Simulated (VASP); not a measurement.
All values below come from PBEsol GGA, VASP's PBE PAW potentials (set 64) (plane waves; VASP 6.6.1).

VASP ran on this input.

### POSCAR
```
Y5Si3
1
    8.3719908622    -0.0000000000    -0.0000000000
   -4.1859954311     7.2503568157     0.0000000000
   -0.0000000000    -0.0000000000     6.2844367034
Y Si
10 6
Direct
  1.0000000000   0.7565195819   0.7500000000
  0.0000000000   0.2434804181   0.2500000000
  0.2434804181   1.0000000000   0.2500000000
  0.7565195819   1.0000000000   0.7500000000
  0.2434804181   0.2434804181   0.7500000000
  0.7565195819   0.7565195819   0.2500000000
  0.3333330000   0.6666670000   0.5000000000
  0.6666670000   0.3333330000   0.5000000000
  0.6666670000   0.3333330000   0.0000000000
  0.3333330000   0.6666670000   0.0000000000
  0.3944366448   1.0000000000   0.7500000000
  0.6055633552   1.0000000000   0.2500000000
  0.3944366448   0.3944366448   0.2500000000
  0.6055633552   0.6055633552   0.7500000000
  0.0000000000   0.3944366448   0.7500000000
  0.0000000000   0.6055633552   0.2500000000
```

**KPOINTS**
```
Regular mesh
0
gamma
  5 5 6
0 0 0
```

INCAR:
```
! general
SYSTEM =Y5Si3
PREC   =Accurate
ENCUT  =400
LREAL  =Auto
LASPH  =.True.

! electronic loop
EDIFF  =1E-7
NELM   =100
ALGO   =Normal
LMAXMIX=4

! smearing
ISMEAR =-5

! functional
GGA    =PS

! ions
ISIF   =2

! output
LWAVE  =.False.
LCHARG =.True.
LORBIT =11
NEDOS  =601

! other
LEFG   =.True.
```

POTCAR, in this order: Y_sv Si (PBE.64 set). Program: vasp_std.

Output

**OSZICAR**
```
       N       E                     dE             d eps       ncg     rms          rms(c)
DAV:   1     0.709950872494E+03    0.70995E+03   -0.55595E+04  3224   0.132E+03
DAV:   2    -0.383575931820E+02   -0.74831E+03   -0.72282E+03  3496   0.354E+02
DAV:   3    -0.113912691103E+03   -0.75555E+02   -0.73985E+02  4912   0.716E+01
DAV:   4    -0.121949062398E+03   -0.80364E+01   -0.79852E+01  4928   0.213E+01
DAV:   5    -0.122441674540E+03   -0.49261E+00   -0.49204E+00  4528   0.467E+00    0.918E+01
DAV:   6    -0.115378358358E+03    0.70633E+01   -0.22430E+01  3816   0.101E+01    0.668E+01
DAV:   7    -0.115460132368E+03   -0.81774E-01   -0.15864E+01  4232   0.914E+00    0.846E+00
DAV:   8    -0.114942385587E+03    0.51775E+00   -0.46408E+00  3584   0.496E+00    0.256E+00
DAV:   9    -0.114948311610E+03   -0.59260E-02   -0.34008E-01  4376   0.164E+00    0.127E+00
DAV:  10    -0.114944830658E+03    0.34810E-02   -0.47221E-02  3976   0.728E-01    0.474E-01
DAV:  11    -0.114944239720E+03    0.59094E-03   -0.39642E-03  4344   0.188E-01    0.267E-01
DAV:  12    -0.114944015822E+03    0.22390E-03   -0.16268E-03  4224   0.162E-01    0.878E-02
DAV:  13    -0.114944033407E+03   -0.17585E-04   -0.28629E-04  4224   0.514E-02    0.450E-02
DAV:  14    -0.114944036849E+03   -0.34421E-05   -0.19256E-05  4264   0.198E-02    0.334E-02
DAV:  15    -0.114944033238E+03    0.36107E-05   -0.17762E-05  3840   0.134E-02    0.127E-02
DAV:  16    -0.114944035188E+03   -0.19502E-05   -0.30291E-06  3736   0.663E-03    0.708E-03
DAV:  17    -0.114944034434E+03    0.75389E-06   -0.53190E-07  3584   0.304E-03    0.193E-03
DAV:  18    -0.114944034425E+03    0.92132E-08   -0.40926E-08  2096   0.786E-04
   1 F= -.11494403E+03 E0= -.11494403E+03  d E =0.000000E+00
```

OUTCAR:
```
------------------------ aborting loop because EDIFF is reached ----------------------------------------
  FORCE on cell =-STRESS in cart. coord.  units (eV):
  Direction    XX          YY          ZZ          XY          YZ          ZX
  --------------------------------------------------------------------------------------
  Total        0.0253425      0.0253425      0.0133465     -0.0000000      0.0000000      0.0000000
  in kB        0.1064403      0.1064403      0.0560564     -0.0000000      0.0000000      0.0000000
  external PRESSURE =       0.0896456 kB  Pullay stress =       0.0000000 kB
  volume of cell :      381.46
      direct lattice vectors                 reciprocal lattice vectors
     8.371990862  0.000000000  0.000000000     0.119445902  0.068962123  0.000000000
    -4.185995431  7.250356816  0.000000000     0.000000000  0.137924246  0.000000000
     0.000000000  0.000000000  6.284436703     0.000000000  0.000000000  0.159123251
  FREE ENERGIE OF THE ION-ELECTRON SYSTEM (eV)
  ---------------------------------------------------
  free  energy   TOTEN  =      -114.9440344251 eV

  energy  without entropy=     -114.9440344251  energy(sigma->0) =     -114.94403443

 total charge

# of ion       s       p       d       f       tot
--------------------------------------------------
    1        2.216   6.361   0.952   0.021   9.550
    2        2.216   6.361   0.952   0.021   9.550
    3        2.216   6.361   0.952   0.021   9.550
    4        2.216   6.361   0.952   0.021   9.550
    5        2.216   6.361   0.952   0.021   9.550
    6        2.216   6.361   0.952   0.021   9.550
    7        2.224   6.401   1.062   0.030   9.717
    8        2.224   6.401   1.062   0.030   9.717
    9        2.224   6.401   1.062   0.030   9.717
   10        2.224   6.401   1.062   0.030   9.717
   11        0.770   0.903   0.000   0.000   1.672
   12        0.770   0.903   0.000   0.000   1.672
   13        0.770   0.903   0.000   0.000   1.672
   14        0.770   0.903   0.000   0.000   1.672
   15        0.770   0.903   0.000   0.000   1.672
   16        0.770   0.903   0.000   0.000   1.672
--------------------------------------------------
tot         26.811  69.182   9.962   0.244 106.199

 Electric field gradients after diagonalization (V/A^2)
 (convention: |V_zz| > |V_xx| > |V_yy|)
----------------------------------------------------------------------
 ion       V_xx      V_yy      V_zz     asymmetry (V_yy - V_xx)/ V_zz
----------------------------------------------------------------------
   1      37.727    17.188   -54.915       0.374
   2      37.727    17.188   -54.915       0.374
   3      37.727    17.188   -54.915       0.374
   4      37.727    17.188   -54.915       0.374
   5      37.727    17.188   -54.915       0.374
   6      37.727    17.188   -54.915       0.374
   7      -3.709    -3.709     7.418       0.000
   8      -3.709    -3.709     7.418       0.000
   9      -3.709    -3.709     7.418       0.000
  10      -3.709    -3.709     7.418       0.000
  11     -16.331   -15.991    32.323       0.011
  12     -16.331   -15.991    32.323       0.011
  13     -16.331   -15.991    32.323       0.011
  14     -16.331   -15.991    32.323       0.011
  15     -16.331   -15.991    32.323       0.011
  16     -16.331   -15.991    32.323       0.011
```
(Selected blocks of OUTCAR.)

For a metal the tetrahedron method with Blöchl corrections gives inexact stress and forces.

The structure comes from a computed database's Y5Si3 entry (P6_3/mcm); how it stands against other phases isn't given here. It was relaxed first.
